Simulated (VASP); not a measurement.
Here is the system:

```
MnAs
1.0
    1.78587    -3.09322     0.00000
    1.78587     3.09322     0.00000
    0.00000     0.00000     5.30428
Mn As
2 2
Cartesian
  0.05000   0.00000   2.65214
  0.00000   0.00000   0.00000
  1.78587   1.03107   1.32607
  1.78587  -1.03107   3.97821
```
Starting moments (μB, in the order of the record's atoms Mn Mn As As): 2.4 2.4 -0.1 -0.1.

Level of theory: PBEsol GGA, VASP's PBE PAW potentials (set 64) (plane waves; VASP). Numerical set-up: 480 eV cut-off, 10×10×6 Γ-centred mesh, first-order Methfessel-Paxton smearing of 0.10 eV, potentials Mn_pv As.

### Question
Which forces act on the atoms, in eV/Å?

### Answer

```tsv
atom	Fx	Fy	Fz
Mn1	-0.442	0.000	0.000
Mn2	0.009	0.000	0.000
As3	0.216	0.013	-0.013
As4	0.216	-0.013	0.013
```

### Question
Give the stress tensor in GPa (positive for a compressed cell).

### Answer

```
 1.14   0.00   0.00
 0.00   1.05  -0.09
 0.00  -0.09   1.75
```
The pressure is its mean diagonal, 1.31 GPa.

The compound is MnAs in the NiAs type structure. This cell was strained or had an atom moved on purpose.
